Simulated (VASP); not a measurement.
# CrN (Pm-3m) in VASP: further runs, part 2 of 2

VASP 6.6.1. The steps go on from the part before.

## (3) Single point, PBE+U, collinear spin, ferrimagnetic start

Contents of INCAR:

```
PREC = Accurate
ENCUT = 600
EDIFF = 1E-6
ISMEAR = 0
SIGMA = 0.05
LREAL = F
LASPH = T
NELM = 200
ALGO = Normal
ISIF = 2
LWAVE = F
LCHARG = T
ISPIN = 2
MAGMOM = 1.58 -0.61
LORBIT = 11
LMAXMIX = 4
LDAU = T
LDAUTYPE = 2
LDAUL = 2 -1
LDAUU = 7 0
LDAUJ = 0 0
LDAUPRINT = 1
GGA = PE
LELF = T
LVHAR = T
NBANDS = 20
GGA_COMPAT = F
```

Contents of KPOINTS:

```
Automatic mesh
0
Gamma
  7 7 7
```

Contents of POSCAR:

```
CrN
1.0
    2.6064777300      0.0000000000      0.0000000000
    0.0000000000      2.6064777300      0.0000000000
    0.0000000000      0.0000000000      2.6064777300
Cr N
1 1
Direct
    0.0000000000      0.0000000000      0.0000000000
    0.5000000000      0.5000000000      0.5000000000
```

Potentials or basis: VASP PAW PBE potentials, release 64 (Cr_pv, N).

Command:

```console
$ cat potpaw_PBE.64/Cr_pv/POTCAR potpaw_PBE.64/N/POTCAR > POTCAR
$ mpirun -np 1 vasp_std > vasp.out
```

OUTCAR:

```text
PREC = Accurate
   ENCUT = 600
   EDIFF = 1E-6
   ISMEAR = 0
   LREAL = F
   LASPH = T
   NELM = 200
   ISIF = 2
   ISPIN = 2
   LORBIT = 11
   GGA = PE

 ion  position               nearest neighbor table
   1  0.000  0.000  0.000-   2 2.26   2 2.26   2 2.26   2 2.26   2 2.26   2 2.26   2 2.26   2 2.26

   2  0.500  0.500  0.500-   1 2.26   1 2.26   1 2.26   1 2.26   1 2.26   1 2.26   1 2.26   1 2.26

  LATTYP: Found a simple cubic cell.
 ALAT       =     2.6064777300

  Lattice vectors:

 A1 = (   2.6064777300,   0.0000000000,   0.0000000000)
 A2 = (   0.0000000000,   2.6064777300,   0.0000000000)
 A3 = (   0.0000000000,   0.0000000000,   2.6064777300)

Analysis of symmetry for initial positions (statically):
=====================================================================
 Subroutine PRICEL returns:
 Original cell was already a primitive cell.

 Routine SETGRP: Setting up the symmetry group for a
 simple cubic supercell.

 Subroutine GETGRP returns: Found 48 space group operations
 (whereof 48 operations were pure point group operations)
 out of a pool of 48 trial point group operations.

The static configuration has the point symmetry O_h .

Analysis of symmetry for dynamics (positions and initial velocities):
=====================================================================
 Subroutine PRICEL returns:
 Original cell was already a primitive cell.

 Routine SETGRP: Setting up the symmetry group for a
 simple cubic supercell.

 Subroutine GETGRP returns: Found 48 space group operations
 (whereof 48 operations were pure point group operations)
 out of a pool of 48 trial point group operations.

The dynamic configuration has the point symmetry O_h .

Analysis of structural, dynamic, and magnetic symmetry:
=====================================================================
 Subroutine PRICEL returns:
[... 183 lines left out ...]
  ---------------------------------------------------
  ext. energy  EPLUGINS =         0.00000000
  ---------------------------------------------------
  free energy    TOTEN  =       -12.31993052 eV

  energy without entropy =      -12.31691487  energy(sigma->0) =      -12.31842269

 E-fermi :   9.6489     XC(G=0): -13.3265

 val. band max:        9.6154743142   @ k =   0.2857   0.2857   0.1429
 cond. band min:       9.6507942164   @ k =   0.4286   0.2857   0.1429
 fundamental gap:      0.0353199022
 Fermi energy:         9.6489487247

 spin component 1

 k-point     1 :       0.0000    0.0000    0.0000
  band No.  band energies     occupation
      1     -33.5967      1.00000
      2     -33.5967      1.00000
      3     -33.5967      1.00000
      4      -6.4437      1.00000
      5       3.7782      1.00000
      6       3.7782      1.00000
[... 436 lines left out ...]
      6       2.9163      1.00000
[... 12 lines left out ...]
     19      34.0680      0.00000
     20      34.1943      0.00000
 Fermi energy:         9.6489487247

 spin component 2

 k-point     1 :       0.0000    0.0000    0.0000
  band No.  band energies     occupation
      1     -29.8659      1.00000
      2     -29.8659      1.00000
      3     -29.8659      1.00000
      4      -7.0609      1.00000
      5       8.8630      1.00000
      6       8.8630      1.00000
[... 449 lines left out ...]
     19      35.8315      0.00000
     20      36.3891      0.00000

------------------------ aborting loop because EDIFF is reached ----------------------------------------

  FORCE on cell =-STRESS in cart. coord.  units (eV):
  Direction    XX          YY          ZZ          XY          YZ          ZX
  --------------------------------------------------------------------------------------
  -------------------------------------------------------------------------------------
  Total        3.2791033      3.2791033      3.2791033      0.0000000     -0.0000000      0.0000000
  in kB      296.6904931    296.6904931    296.6904931      0.0000000     -0.0000000      0.0000000
  external PRESSURE =     296.6904931 kB  Pullay stress =       0.0000000 kB

 VOLUME and BASIS-vectors are now :
 -----------------------------------------------------------------------------
  energy-cutoff  :      600.00
  volume of cell :       17.71
      direct lattice vectors                 reciprocal lattice vectors
     2.606477730  0.000000000  0.000000000     0.383659522  0.000000000  0.000000000
     0.000000000  2.606477730  0.000000000     0.000000000  0.383659522  0.000000000
     0.000000000  0.000000000  2.606477730     0.000000000  0.000000000  0.383659522

 POSITION                                       TOTAL-FORCE (eV/Angst)
 -----------------------------------------------------------------------------------
      0.00000      0.00000      0.00000         0.000000      0.000000      0.000000
      1.30324      1.30324      1.30324         0.000000      0.000000      0.000000
 -----------------------------------------------------------------------------------
    total drift:                                0.000000      0.000000     -0.000000

  FREE ENERGIE OF THE ION-ELECTRON SYSTEM (eV)
  ---------------------------------------------------
  free  energy   TOTEN  =       -12.3199305156 eV

  energy  without entropy=      -12.3169148704  energy(sigma->0) =      -12.31842269

 total charge

# of ion       s       p       d       tot
------------------------------------------
    1        0.256   6.271   4.261  10.788
    2        1.282   2.356   0.000   3.638
--------------------------------------------------
tot          1.539   8.627   4.261  14.426

 magnetization (x)

# of ion       s       p       d       tot
------------------------------------------
    1        0.041   0.040   3.707   3.788
    2       -0.017  -0.630   0.000  -0.647
--------------------------------------------------
tot          0.023  -0.589   3.707   3.141
```

OSZICAR:

```text
N       E                     dE             d eps       ncg     rms          rms(c)
DAV:   1     0.163070365757E+03    0.16307E+03   -0.87670E+03  1608   0.104E+03
DAV:   2    -0.771141519804E+01   -0.17078E+03   -0.15775E+03  1656   0.320E+02
DAV:   3    -0.141709751935E+02   -0.64596E+01   -0.63194E+01  1768   0.682E+01
[... 13 lines left out ...]
DAV:  17    -0.123199193479E+02   -0.21441E-04   -0.26537E-05  1740   0.389E-02    0.171E-02
DAV:  18    -0.123199267488E+02   -0.74009E-05   -0.14771E-05  1712   0.258E-02    0.160E-02
DAV:  19    -0.123199283329E+02   -0.15842E-05   -0.23172E-05  1812   0.412E-02    0.480E-03
DAV:  20    -0.123199298948E+02   -0.15619E-05   -0.23703E-06  1392   0.122E-02    0.243E-03
DAV:  21    -0.123199305156E+02   -0.62077E-06   -0.10313E-06  1164   0.673E-03
   1 F= -.12319931E+02 E0= -.12318423E+02  d E =-.301565E-02  mag=     3.0697
```

It took 56 s on 1 thread of AMD EPYC 7R43 (Zen 3), shared host; peak memory 0.12 GiB.

Results:

```
Free energy                                           : -12.3199 eV
Pressure                                              : 29.7 GPa
Net moment                                            : 3.07 μB per cell
Site moments                                          : Cr +3.79; N -0.65 μB
Valence electrons inside the program's atomic spheres : Cr 10.79; N 3.64
```

Levels at points of the mesh, in eV from the Fermi level:
Spin up:
```csv
k point,band 6,band 7,band 8,band 9,band 10,band 11,band 12,band 13,band 14,band 15
"(0.00, 0.00, 0.00)",-5.87,-0.56,-0.56,-0.56,0.29,0.29,0.29,6.24,6.83,14.95
```
Spin down:
| k point | band 4 | band 5 | band 6 | band 7 | band 8 | band 9 | band 10 | band 11 |
| --- | --- | --- | --- | --- | --- | --- | --- | --- |
| (0.00, 0.00, 0.00) | -16.71 | -0.79 | -0.79 | -0.79 | 3.03 | 3.03 | 7.19 | 7.19 |

Eigenvalues of the final occupation matrices:
```csv
site,spin,trace,eigenvalues
site 1 d,1,4.01,0.72 0.72 0.72 0.92 0.92
site 1 d,2,0.28,0.02 0.02 0.08 0.08 0.08
```

Caveat: the cell stands under pressure; an empty level that is flat over the whole mesh marks a ghost state of the potentials, not a band; a cell with one magnetic atom can't hold antiferromagnetic order, which such compounds often take.
